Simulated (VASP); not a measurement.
Wanted: the native input for a VASP 6.6.1 run.

```
Task                   : relaxation of cell and atoms
Functional             : PBE
Potentials or basis    : VASP PAW PBE potentials, release 64 (K_sv, Ru_pv, O)
Cutoff                 : 520 eV
k mesh                 : 5 × 4 × 3
Occupations            : gaussian, width 0.15 eV
Spin                   : no spin polarisation
Further INCAR settings : PREC = Normal; ALGO = Fast; EDIFF = 0.0001; IBRION = 2; EDIFFG = -0.08; NSW = 24; ISIF = 3
```

The structure of KRuO2 lies in POSCAR:

```
KRuO2
1.0
    2.9477125400      0.0000000000      0.0000000000
    0.0000000000      3.6079988000      0.0000000000
    0.0000000000      0.0000000000      5.7393012300
K Ru O
1 1 2
Direct
    0.0000000000      0.5000000000      0.0000000000
    0.0000000000      0.0000000000      0.5000000000
    0.5000000000      0.0000000000      0.7303900100
    0.5000000000      0.0000000000      0.2696099900
```

The cell was built by a generator and needn't be a form met in nature.

One way to write it, as run:

INCAR

```
PREC = Normal
ENCUT = 520
EDIFF = 1E-4
ISMEAR = 0
SIGMA = 0.15
LREAL = False
LASPH = True
NELM = 60
ALGO = Fast
ISIF = 3
LWAVE = False
LCHARG = False
GGA = PE
IBRION = 2
NSW = 24
EDIFFG = -0.08
```

KPOINTS

```
regular mesh
0
Gamma
  5 4 3
```

Potentials or basis: VASP PAW PBE potentials, release 64 (K_sv, Ru_pv, O).

The run is started by

```console
$ cat potpaw_PBE.64/K_sv/POTCAR potpaw_PBE.64/Ru_pv/POTCAR potpaw_PBE.64/O/POTCAR > POTCAR
$ mpirun -np 1 vasp_std > vasp.out
```

It gave:

The relaxed volume is 13.77 Å³/atom. The relaxed cell is a = 2.831 Å, b = 3.093 Å, c = 6.293 Å, α = 90.00°, β = 90.00°, γ = 90.00°, the space group after relaxing (to 0.05 Å) is Pmmm (No. 47) and the energy gained by relaxing is 56.1 meV/atom. The ionic steps are 16. The pressure after relaxing is -0.6 GPa and the largest force after relaxing is 0.006 eV/Å. The band gap on the k mesh is none (metal or under the smearing width).

Caveat: the k mesh is coarse (spacing up to 0.44 Å⁻¹), so the values aren't converged; an odd number of electrons without spin polarisation forces a metal; a magnetic or distorted state may lie lower; the relaxation stopped at a loose force limit of 0.08 eV/Å, so its end isn't a converged minimum.

Run time: 100 s on 1 thread of Intel(R) Xeon(R) Platinum 8259CL CPU @ 2.50GHz (Skylake/Cascade Lake), with other jobs on the host, peak memory 0.15 GiB.
